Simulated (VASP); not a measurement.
# A VASP study of Fe2B (SCAN): structure first, properties next, part 3 of 10

What structure does Fe2B take at this level, and what are its properties? The start is a cell from a database of measured crystal structures.

VASP 6.6.1, plane waves and PAW; the level of theory is named at each step.

So far, largest spin moment in the PAW sphere (μB): step 2 (magnetic order: ferromagnetic) 2.48; step 3 (magnetic order: antiferromagnetic within the cell) 2.23; step 4 (magnetic order: antiferromagnetic, q = (0, 0, 1/2)) 2.48.

## 5. Magnetic order: antiferromagnetic, q = (1/2, 1/2, 1/2)

Level of this step: SCAN, spin-polarised from an antiferromagnetic start; plane waves and PAW (Fe, B) (VASP).

Next, a pattern with opposite moments, which needs a doubled cell; q is given in the reciprocal vectors of the primitive cell.

Input file INCAR:

```
SYSTEM = Fe2B
PREC = Accurate
ENCUT = 420
EDIFF = 1E-06
NELM = 100
ISMEAR = 1
SIGMA = 0.2
LREAL = .FALSE.
ALGO = Normal
METAGGA = SCAN
LASPH = .TRUE.
NBANDS = 56
ISPIN = 2
MAGMOM = 3 -3 3 -3 3 -3 3 -3 0 0 0 0
LMAXMIX = 4
LORBIT = 11
LWAVE = .FALSE.
LCHARG = .FALSE.
KPAR = 8
ISIF = 2
```

Input file POSCAR:

```
Fe2B
1.0
    0.0000000000      0.0000000000      4.2490000000
    0.0000000000      5.1090000000      0.0000000000
   -5.1090000000      0.0000000000      0.0000000000
Fe B
8 4
Direct
    0.0000000000      0.6661000000      0.8339000000
    0.5000000000      0.1661000000      0.3339000000
    0.0000000000      0.1661000000      0.6661000000
    0.5000000000      0.6661000000      0.1661000000
    0.5000000000      0.8339000000      0.6661000000
    0.0000000000      0.3339000000      0.1661000000
    0.5000000000      0.3339000000      0.8339000000
    0.0000000000      0.8339000000      0.3339000000
    0.2500000000      0.0000000000      0.0000000000
    0.7500000000      0.5000000000      0.5000000000
    0.7500000000      0.0000000000      0.0000000000
    0.2500000000      0.5000000000      0.5000000000
```

Input file KPOINTS:

```
Automatic mesh
0
Gamma
5 5 5
0 0 0
```

PAW data sets: Fe and B (PBE family, release 64).

Command:

```bash
$ mpirun -np 8 vasp_std
```

Log:

```text
[... set-up lines as in an earlier step ...]
 entering main loop
       N       E                     dE             d eps       ncg     rms          rms(c)
DAV:   1     0.532697107379E+03    0.53270E+03   -0.27609E+04  6048   0.149E+03
DAV:   2    -0.128760457869E+03   -0.66146E+03   -0.62708E+03  6048   0.381E+02
DAV:   3    -0.200365657955E+03   -0.71605E+02   -0.64787E+02  6624   0.157E+02
DAV:   4    -0.204696691721E+03   -0.43310E+01   -0.42300E+01  8704   0.376E+01
DAV:   5    -0.204791709225E+03   -0.95018E-01   -0.94846E-01  8312   0.637E+00    0.505E+01
DAV:   6    -0.184884147967E+03    0.19908E+02   -0.25271E+02  8096   0.165E+02    0.382E+01
DAV:   7    -0.175311369971E+03    0.95728E+01   -0.45728E+01  7032   0.800E+01    0.151E+01
DAV:   8    -0.176297200313E+03   -0.98583E+00   -0.60834E+00  7720   0.136E+01    0.554E+00
DAV:   9    -0.176274174309E+03    0.23026E-01   -0.73515E-01  8592   0.792E+00    0.217E+00
DAV:  10    -0.176324493050E+03   -0.50319E-01   -0.27046E-01  7120   0.277E+00    0.827E-01
DAV:  11    -0.176338048182E+03   -0.13555E-01   -0.40676E-02  7280   0.110E+00    0.327E-01
DAV:  12    -0.176342206257E+03   -0.41581E-02   -0.59616E-03  6656   0.514E-01    0.168E-01
DAV:  13    -0.176341300767E+03    0.90549E-03   -0.14149E-03  6904   0.263E-01    0.813E-02
DAV:  14    -0.176341224471E+03    0.76297E-04   -0.44487E-04  7568   0.129E-01    0.401E-02
DAV:  15    -0.176340917890E+03    0.30658E-03   -0.13419E-04  7536   0.718E-02    0.166E-02
DAV:  16    -0.176340831938E+03    0.85952E-04   -0.26369E-05  6680   0.300E-02    0.897E-03
DAV:  17    -0.176340822750E+03    0.91881E-05   -0.12231E-05  7888   0.209E-02    0.500E-03
DAV:  18    -0.176340839781E+03   -0.17032E-04   -0.39041E-06  6280   0.130E-02    0.299E-03
DAV:  19    -0.176340847695E+03   -0.79137E-05   -0.10595E-06  3744   0.634E-03    0.116E-03
DAV:  20    -0.176340845506E+03    0.21893E-05   -0.30315E-07  3592   0.404E-03    0.911E-04
DAV:  21    -0.176340854412E+03   -0.89067E-05   -0.13543E-07  3512   0.269E-03    0.423E-04
DAV:  22    -0.176340855279E+03   -0.86638E-06   -0.60237E-08  3496   0.177E-03
   1 F= -.17634086E+03 E0= -.17634089E+03  d E =0.104471E-03  mag=     0.0000
```

It took 3.6 min on 8 MPI ranks of AMD EPYC 7R43, shared host; peak memory 2.7 GiB; 29 min of CPU time.

Parts of OUTCAR (step 5):

```text
   k-points           NKPTS =     27   k-points in BZ     NKDIM =     27   number of bands    NBANDS=     56

   ENCUT  =  420.0 eV  30.87 Ry    5.56 a.u.   7.10  8.54  8.54*2*pi/ulx,y,z

   NELECT =      76.0000    total number of electrons

 E-fermi :   7.0792

 spin component 1
 k-point     1 :       0.0000    0.0000    0.0000
  band No.  band energies     occupation
    ...
     33       5.6238      1.00000
     34       5.6602      1.00000
     35       5.7378      1.00000
     36       6.7638      1.02411
     37       6.7903      1.03003
     38       7.2356      0.01482
     39       7.3118     -0.03482
     40       7.3227     -0.03545
     41       7.6971     -0.00006
     42       7.7612     -0.00001
    ...

 k-point     2 :       0.2000    0.0000    0.0000
  band No.  band energies     occupation
    ...
     33       5.4809      1.00000
     34       5.8084      1.00000
     35       5.8474      1.00000
     36       6.5027      1.00018
     37       6.7472      1.02031
     38       7.0816      0.49015
     39       7.2891     -0.02953
     40       7.3924     -0.02465
     41       7.5428     -0.00251
     42       7.8151     -0.00000
    ...

  Total       -1.9211798      0.2303546     -8.8020110      0.0000000      0.0000000      0.0000000
  in kB      -27.7536465      3.3277372   -127.1551490      0.0000000      0.0000000      0.0000000
  external PRESSURE =     -50.5270194 kB  Pullay stress =       0.0000000 kB

 POSITION                                       TOTAL-FORCE (eV/Angst)
 -----------------------------------------------------------------------------------
     -4.26040      3.40310      0.00000         0.330149      0.171181      0.000000
     -1.70590      0.84860      2.12450         0.330149      0.171181      0.000000
     -3.40310      0.84860      0.00000        -0.330149      0.171181     -0.000000
     -0.84860      3.40310      2.12450        -0.330149      0.171181     -0.000000
     -3.40310      4.26040      2.12450        -0.330149     -0.171181      0.000000
     -0.84860      1.70590      0.00000        -0.330149     -0.171181      0.000000
     -4.26040      1.70590      2.12450         0.330149     -0.171181      0.000000
     -1.70590      4.26040      0.00000         0.330149     -0.171181      0.000000
      0.00000      0.00000      1.06225        -0.000000     -0.000000      0.000000
     -2.55450      2.55450      3.18675         0.000000     -0.000000      0.000000
      0.00000      0.00000      3.18675         0.000000     -0.000000     -0.000000
     -2.55450      2.55450      1.06225         0.000000     -0.000000     -0.000000
 -----------------------------------------------------------------------------------
    total drift:                               -0.000000      0.000000      0.000000

  FREE ENERGIE OF THE ION-ELECTRON SYSTEM (eV)
  ---------------------------------------------------
  free  energy   TOTEN  =      -176.3408552789 eV

  energy  without entropy=     -176.3409597501  energy(sigma->0) =     -176.34089010

 magnetization (x)
# of ion       s       p       d       tot
------------------------------------------
    1        0.030   0.012   2.364   2.406
    2       -0.030  -0.012  -2.364  -2.406
    3        0.030   0.012   2.364   2.406
    4       -0.030  -0.012  -2.364  -2.406
    5        0.030   0.012   2.364   2.406
    6       -0.030  -0.012  -2.364  -2.406
    7        0.030   0.012   2.364   2.406
    8       -0.030  -0.012  -2.364  -2.406
    9        0.000   0.000   0.000   0.000
   10        0.000   0.000   0.000   0.000
   11        0.000   0.000   0.000   0.000
   12        0.000   0.000   0.000   0.000
--------------------------------------------------
tot         -0.000   0.000  -0.000  -0.000

[... 2 parts as in an earlier step ...]

[... 13 further parts left out ...]
```

At this level the cell is under a tension of 5.1 GPa, so at these settings it is away from equilibrium.

This step gave:

- SCF cycles: 22
- irreducible k-points: 27
- free energy (TOTEN): -176.3409 eV
- Fermi energy: 7.079 eV
- pressure: -5.053 GPa

Spin moment in the PAW sphere by atom:

```csv
atom,spin moment in the PAW sphere (μB)
Fe1,2.41
Fe2,-2.41
Fe3,2.41
Fe4,-2.41
Fe5,2.41
Fe6,-2.41
Fe7,2.41
Fe8,-2.41
B9,0.00
B10,0.00
B11,0.00
B12,0.00
```

Force by atom:

```csv
atom,x (eV/Å),y (eV/Å),z (eV/Å),size
Fe1,0.330,0.171,0.000,0.372
Fe2,0.330,0.171,0.000,0.372
Fe3,-0.330,0.171,0.000,0.372
Fe4,-0.330,0.171,0.000,0.372
Fe5,-0.330,-0.171,0.000,0.372
Fe6,-0.330,-0.171,0.000,0.372
Fe7,0.330,-0.171,0.000,0.372
Fe8,0.330,-0.171,0.000,0.372
B9,0.000,0.000,0.000,0.000
B10,0.000,0.000,0.000,0.000
B11,0.000,0.000,0.000,0.000
B12,0.000,0.000,0.000,0.000
```

The energy lies +143.7 meV an atom from the first pattern. The run ends antiferromagnetic with a largest moment of 2.41 μB, and the mesh shows no gap.

## 6. Magnetic order: antiferromagnetic, q = (1/2, 0, 0)

Next, a pattern with opposite moments, which needs a doubled cell; q is given in the reciprocal vectors of the primitive cell.

INCAR is that of step 5.

Input file POSCAR:

```
Fe2B
1.0
   -5.1090000000      5.1090000000      4.2490000000
    2.5545000000     -2.5545000000      2.1245000000
    2.5545000000      2.5545000000     -2.1245000000
Fe B
8 4
Direct
    0.3330500000      0.1661000000      0.8322000000
    0.8330500000      0.1661000000      0.8322000000
    0.0830500000      0.3339000000      0.5000000000
    0.5830500000      0.3339000000      0.5000000000
    0.1669500000      0.8339000000      0.1678000000
    0.6669500000      0.8339000000      0.1678000000
    0.4169500000      0.6661000000      0.5000000000
    0.9169500000      0.6661000000      0.5000000000
    0.1250000000      0.2500000000      0.0000000000
    0.6250000000      0.2500000000      0.0000000000
    0.3750000000      0.7500000000      0.0000000000
    0.8750000000      0.7500000000      0.0000000000
```

Input file KPOINTS:

```
Automatic mesh
0
Gamma
7 7 7
0 0 0
```

Command:

```bash
$ mpirun -np 8 vasp_std
```

Log:

```text
[... set-up lines as in an earlier step ...]
 entering main loop
       N       E                     dE             d eps       ncg     rms          rms(c)
DAV:   1     0.535752761557E+03    0.53575E+03   -0.27733E+04 38528   0.149E+03
DAV:   2    -0.128392615463E+03   -0.66415E+03   -0.62963E+03 38528   0.382E+02
DAV:   3    -0.200154133934E+03   -0.71762E+02   -0.64957E+02 42032   0.157E+02
DAV:   4    -0.204546425949E+03   -0.43923E+01   -0.42900E+01 56864   0.376E+01
DAV:   5    -0.204636072436E+03   -0.89646E-01   -0.89488E-01 51728   0.640E+00    0.505E+01
DAV:   6    -0.185795913297E+03    0.18840E+02   -0.25333E+02 49912   0.167E+02    0.442E+01
DAV:   7    -0.185239236089E+03    0.55668E+00   -0.78201E+01 47088   0.147E+02    0.519E+01
DAV:   8    -0.176556120187E+03    0.86831E+01   -0.63230E+01 44480   0.125E+02    0.216E+01
DAV:   9    -0.176575865622E+03   -0.19745E-01   -0.17090E+01 46080   0.579E+01    0.106E+01
DAV:  10    -0.176310610841E+03    0.26525E+00   -0.31949E+00 46392   0.251E+01    0.374E+00
DAV:  11    -0.176349973786E+03   -0.39363E-01   -0.76376E-01 54024   0.871E+00    0.205E+00
DAV:  12    -0.176388662406E+03   -0.38689E-01   -0.15890E-01 55920   0.295E+00    0.152E+00
DAV:  13    -0.176403099486E+03   -0.14437E-01   -0.56539E-02 59768   0.279E+00    0.644E-01
DAV:  14    -0.176405876108E+03   -0.27766E-02   -0.15621E-02 48312   0.124E+00    0.310E-01
DAV:  15    -0.176409574646E+03   -0.36985E-02   -0.53904E-03 43616   0.720E-01    0.237E-01
DAV:  16    -0.176410174374E+03   -0.59973E-03   -0.33328E-03 57328   0.606E-01    0.126E-01
DAV:  17    -0.176409897934E+03    0.27644E-03   -0.10326E-03 46992   0.207E-01    0.826E-02
DAV:  18    -0.176409606470E+03    0.29146E-03   -0.31838E-04 45288   0.139E-01    0.332E-02
DAV:  19    -0.176409584153E+03    0.22317E-04   -0.11058E-04 45384   0.646E-02    0.194E-02
DAV:  20    -0.176409654882E+03   -0.70729E-04   -0.64521E-05 43800   0.419E-02    0.115E-02
DAV:  21    -0.176409641692E+03    0.13190E-04   -0.72475E-05 43128   0.418E-02    0.734E-03
DAV:  22    -0.176409611999E+03    0.29694E-04   -0.31574E-05 44296   0.258E-02    0.414E-03
DAV:  23    -0.176409605626E+03    0.63728E-05   -0.14084E-05 41992   0.179E-02    0.262E-03
DAV:  24    -0.176409597401E+03    0.82247E-05   -0.10709E-05 43504   0.149E-02    0.138E-03
DAV:  25    -0.176409590021E+03    0.73799E-05   -0.54250E-06 40176   0.102E-02    0.111E-03
DAV:  26    -0.176409590731E+03   -0.71025E-06   -0.12682E-06 28880   0.554E-03
   1 F= -.17640959E+03 E0= -.17641197E+03  d E =0.713738E-02  mag=     0.0000
```

The job ended after 32 min (8 MPI ranks; peak memory 8 GiB).

From OUTCAR (step 6):

```text
   k-points           NKPTS =    172   k-points in BZ     NKDIM =    172   number of bands    NBANDS=     56

   ENCUT  =  420.0 eV  30.87 Ry    5.56 a.u.  14.01  7.00  7.00*2*pi/ulx,y,z

   NELECT =      76.0000    total number of electrons

 E-fermi :   7.1400

 spin component 1
 k-point     1 :       0.0000    0.0000    0.0000
  band No.  band energies     occupation
    ...
     33       5.7443      1.00000
     34       6.0091      1.00000
     35       6.4174      1.00000
     36       6.5330      1.00008
     37       6.6297      1.00092
     38       7.3686     -0.03431
     39       7.5995     -0.00272
     40       7.7802     -0.00003
     41       7.8155     -0.00001
     42       7.8807     -0.00000
    ...

 k-point     2 :       0.1429    0.0000    0.0000
  band No.  band energies     occupation
    ...
     33       5.7173      1.00000
     34       6.0084      1.00000
     35       6.3074      1.00000
     36       6.6292      1.00091
     37       6.6657      1.00202
     38       7.3308     -0.01969
     39       7.4754     -0.01955
     40       7.7652     -0.00005
     41       7.8903     -0.00000
     42       7.9523     -0.00000
    ...

  Total       -4.1700800     -4.1794235     -5.4295643     -0.2889459     -0.3405884      3.2095698
  in kB      -60.2415915    -60.3765679    -78.4362869     -4.1741552     -4.9201901     46.3659189
  external PRESSURE =     -66.3514821 kB  Pullay stress =       0.0000000 kB

 POSITION                                       TOTAL-FORCE (eV/Angst)
 -----------------------------------------------------------------------------------
      0.84860      3.40310      0.00000         0.062883     -0.528672     -0.268010
     -1.70590      5.95760      2.12450         0.062883     -0.528672     -0.268010
      1.70590      0.84860      0.00000        -0.227765      0.313335      1.034882
     -0.84860      3.40310      2.12450        -0.227765      0.313335      1.034882
      1.70590     -0.84860      2.12450        -0.062883      0.528672      0.268010
     -0.84860      1.70590      4.24900        -0.062883      0.528672      0.268010
      0.84860      1.70590      2.12450         0.227765     -0.313335     -1.034882
     -1.70590      4.26040      4.24900         0.227765     -0.313335     -1.034882
      0.00000      0.00000      1.06225         0.044555     -0.073913      0.033297
     -2.55450      2.55450      3.18675         0.044555     -0.073913      0.033297
      0.00000      0.00000      3.18675        -0.044555      0.073913     -0.033297
     -2.55450      2.55450      5.31125        -0.044555      0.073913     -0.033297
 -----------------------------------------------------------------------------------
    total drift:                               -0.000000     -0.000000      0.000000

  FREE ENERGIE OF THE ION-ELECTRON SYSTEM (eV)
  ---------------------------------------------------
  free  energy   TOTEN  =      -176.4095907314 eV

  energy  without entropy=     -176.4167281147  energy(sigma->0) =     -176.41196986

 magnetization (x)
# of ion       s       p       d       tot
------------------------------------------
    1        0.021   0.007   2.322   2.350
    2       -0.021  -0.007  -2.322  -2.350
    3        0.029   0.019   2.289   2.337
    4       -0.029  -0.019  -2.289  -2.337
    5        0.021   0.007   2.322   2.350
    6       -0.021  -0.007  -2.322  -2.350
    7        0.029   0.019   2.289   2.337
    8       -0.029  -0.019  -2.289  -2.337
    9       -0.023  -0.076   0.000  -0.098
   10        0.023   0.076   0.000   0.098
   11       -0.023  -0.076   0.000  -0.098
   12        0.023   0.076   0.000   0.098
--------------------------------------------------
tot          0.000   0.000   0.000   0.000

[... 15 further parts left out ...]
```

At this level the cell is under a tension of 6.6 GPa, so at these settings it is away from equilibrium.

Numbers from this step:

- SCF cycles: 26
- irreducible k-points: 172
- symmetry operations: 2
- free energy (TOTEN): -176.4096 eV
- energy at zero smearing: -176.4120 eV
- Fermi energy: 7.14 eV
- pressure: -6.635 GPa

Spin moment in the PAW sphere by atom:

```csv
atom,spin moment in the PAW sphere (μB)
Fe1,2.35
Fe2,-2.35
Fe3,2.34
Fe4,-2.34
Fe5,2.35
Fe6,-2.35
Fe7,2.34
Fe8,-2.34
B9,-0.10
B10,0.10
B11,-0.10
B12,0.10
```

Force by atom:

```csv
atom,x (eV/Å),y (eV/Å),z (eV/Å),size
Fe1,0.06,-0.53,-0.27,0.60
Fe2,0.06,-0.53,-0.27,0.60
Fe3,-0.23,0.31,1.03,1.11
Fe4,-0.23,0.31,1.03,1.11
Fe5,-0.06,0.53,0.27,0.60
Fe6,-0.06,0.53,0.27,0.60
Fe7,0.23,-0.31,-1.03,1.11
Fe8,0.23,-0.31,-1.03,1.11
B9,0.04,-0.07,0.03,0.09
B10,0.04,-0.07,0.03,0.09
B11,-0.04,0.07,-0.03,0.09
B12,-0.04,0.07,-0.03,0.09
```

The energy lies +137.8 meV an atom from the first pattern. The run ends antiferromagnetic with a largest moment of 2.35 μB, and the mesh shows no gap.

## 7. The orders side by side

This step: collinear orders at SCAN; plane waves and PAW (VASP 6.6.1).

No new run; the numbers come from the runs before.

Patterns, by row:

```csv
start,atoms,energy less that of the first (meV/atom),largest site moment (μB),end state
ferromagnetic,6,0,2.48,ferromagnetic
antiferromagnetic within the cell,6,145.8,2.23,antiferromagnetic
"antiferromagnetic, q = (0, 0, 1/2)",12,107.6,2.48,antiferromagnetic
"antiferromagnetic, q = (1/2, 1/2, 1/2)",12,143.7,2.41,antiferromagnetic
"antiferromagnetic, q = (1/2, 0, 0)",12,137.8,2.35,antiferromagnetic
```

The session goes on in the lowest magnetic state found: ferromagnetic. The next one lies 107.6 meV an atom higher.

(Part 3 of 10 ends here.)

[Lines on the potential files, build, host, timing and source positions are cut from VASP's logs without a mark.]

[Logs are printed without paths, hosts, clocks, repeated set-up lines and the standing remarks that a program may print on its own settings, such as how far it seeks lower states.]

[Hosts, paths, dates, database ids (printed as entryN), source tags and the programs' standing remarks are cut or masked in the printed files.]

[A measured line is paired with the nearest computed mode of its activity, which favours agreement.]

[In band tables of VASP the shares of atoms and orbitals are scaled to a sum of 1 inside the atoms' spheres.]
